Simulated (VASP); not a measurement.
Write the native input for VASP 6.6.1 that does the following.

```
Task                   : single point
Functional             : PBE
Potentials or basis    : VASP PAW PBE potentials, release 64 (Te, Ta_pv, Pt)
Cutoff                 : 520 eV
k mesh                 : 4 × 2 × 2
Occupations            : fermi-dirac, width 0.1 eV
Spin                   : no spin polarisation
Dipole correction      : no
Further INCAR settings : ALGO = Fast; EDIFF = 1e-07; NBANDS = 56
```

The structure of Ta4Te6Pt (a cell with a defect) lies in POSCAR:

```
Ta4Te6Pt
1.0
    0.0350060000      3.5556760000     -0.0516800000
    0.2502510000     -1.8808740000      7.5496730000
   10.6385960000     -1.6753190000     -0.1424750000
Te Ta Pt
6 4 1
Direct
    0.1928592538      0.2777515257      0.9664448365
    0.8515387770      0.7669082846      0.0189875119
    0.1399742380      0.6416839930      0.7065551696
    0.7954205510      0.3353192325      0.3075572693
    0.4254455891      0.2887517362      0.6238579265
    0.5283729467      0.7903272275      0.3536467216
    0.2522107754      0.0867176303      0.4120336871
    0.8230722240      0.9394005935      0.6258426014
    0.3486620075      0.9903853391      0.8830784453
    0.5613711228      0.9850829123      0.1648724755
    0.3526133329      0.5409522060      0.1897750969
```

The cell was built by a generator and needn't be a form met in nature.

One way to write it, as run:

INCAR

```
SYSTEM = Ta4Te6Pt
  ALGO = Fast
  EDIFF = 1E-7
  ENCUT = 520
  GGA = PE
  ISIF = 2
  ISMEAR = -1
  LASPH = .TRUE.
  LCHARG = .FALSE.
  LREAL = .FALSE.
  LWAVE = .FALSE.
  NBANDS = 56
  NELM = 100
  PREC = Accurate
  SIGMA = 0.1
```

KPOINTS

```
k-points
0
G
  4 2 2
  0 0 0
```

Potentials or basis: VASP PAW PBE potentials, release 64 (Te, Ta_pv, Pt).

Run with:

```sh
$ cat potpaw_PBE.64/Te/POTCAR potpaw_PBE.64/Ta_pv/POTCAR potpaw_PBE.64/Pt/POTCAR > POTCAR
$ mpirun -np 1 vasp_std > vasp.out
```

It gave:

* Pressure: -1.9 GPa
* Largest force: 4.768 eV/Å
* Band gap on the k mesh: none (metal or under the smearing width)

Caveat: the k mesh is coarse (spacing up to 0.46 Å⁻¹), so the values aren't converged.

It took 4.1 min on 1 thread of AMD EPYC 9R45 (Zen 5), with other jobs on the host, peak memory 0.41 GiB.
